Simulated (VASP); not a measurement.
VASP runs on SrO (rock salt) share one base input (PBE GGA, plane waves, VASP's PBE PAW potentials (set 64)) and change the settings named in each case.

### INCAR
```
SYSTEM = SrO
PREC = Accurate; ENCUT = 520; LREAL = F
LASPH = T
EDIFF = 1E-6; NELM = 100; ALGO = Normal
LMAXMIX = 4
ISMEAR = 0; SIGMA = 0.05
GGA = PE
ISIF = 2
LWAVE = F; LCHARG = F
```

### KPOINTS
```
Automatic mesh
0
Gamma
8 8 8
0 0 0
```

POSCAR:
```
SrO
1.0
  0.0000000000   2.5800000000   2.5800000000
  2.5800000000   0.0000000000   2.5800000000
  2.5800000000   2.5800000000   0.0000000000
Sr O
1 1
Cart
  0.0000000000   0.0000000000   0.0000000000
  2.5800000000   2.5800000000   2.5800000000
```

POTCAR, in this order: Sr_sv O (PBE.64 set). Program: vasp_std.

```tsv
change	pressure (GPa)	gap on the mesh (eV)	electronic steps
base run	2.35	3.27	14
EDIFF = 1E-2	(withheld)	(withheld)	9
EDIFF = 1E-3	2.66	3.27	10
EDIFF = 1E-4	2.37	3.27	12
EDIFF = 1E-5	2.36	3.27	13
EDIFF = 1E-8	2.35	3.27	17
```

### Question
What belongs in the gaps?

### Answer

- EDIFF = 1E-2, pressure (GPa): 2.72
- EDIFF = 1E-2, gap on the mesh (eV): 3.24

Left out are runs that ran out of time, are held back, or changed the cell or the kind of run, fixed moments of cells without a moment, rows past the twelfth, gaps on odd meshes, pressures of charged cells and columns that move by less than the noise.

The compound is SrO in the rock salt structure. The cell was not relaxed at this level.
